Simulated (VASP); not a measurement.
A convergence study with VASP on Mg (hcp): one setting is varied, all else stays as given below, so the limit is that of these other settings.

```
CELL_PARAMETERS angstrom
      1.60500    -2.77994     0.00000
      1.60500     2.77994     0.00000
      0.00000     0.00000     5.21000
ATOMIC_POSITIONS crystal
  Mg 0.33333 0.66667 0.25000
  Mg 0.66667 0.33333 0.75000
```

Method: PBE GGA, VASP's PBE PAW potentials (set 64) (plane waves; VASP). The tightest run used: 550 eV cut-off, 11×11×6 Γ-centred mesh, first-order Methfessel-Paxton smearing of 0.10 eV, potentials Mg.

The reference is NBANDS = 130, which took about 4 core-minutes. Costs are core time on shared hosts, one run each; read them as rough ratios.

### Question
Of the settings NBANDS = 3; NBANDS = 4; NBANDS = 6; NBANDS = 10; NBANDS = 18; NBANDS = 34; NBANDS = 66; NBANDS = 130, which is the lowest that keeps the difference from the reference in E (eV/atom) within 0.002 from there on, and what does it cost?

### Answer
NBANDS = 4; its cost over the reference is about 1/30.
| setting | difference in E (eV/atom) | cost over the reference |
|---|---|---|
| NBANDS = 3 | 0.0033 | about 1/20 |
| NBANDS = 4 | 0.0000 | about 1/30 |
| NBANDS = 6 | 0.0000 | about 1/20 |
| NBANDS = 10 | 0.0000 | about 1/10 |
| NBANDS = 18 | 0.0000 | about 1/8 |
| NBANDS = 34 | 0.0000 | about 1/3 |
| NBANDS = 66 | 0.0000 | within a factor of 2 |
| NBANDS = 130 | 0.0000 | reference |

Left out are rungs that failed or repeat a setting and relaxations that didn't move; long series are thinned to 24 rows.

The compound is Mg in the hcp structure. The cell was not relaxed at this level. With NBANDS = 3 the highest band is still partly occupied, so more bands are needed there.
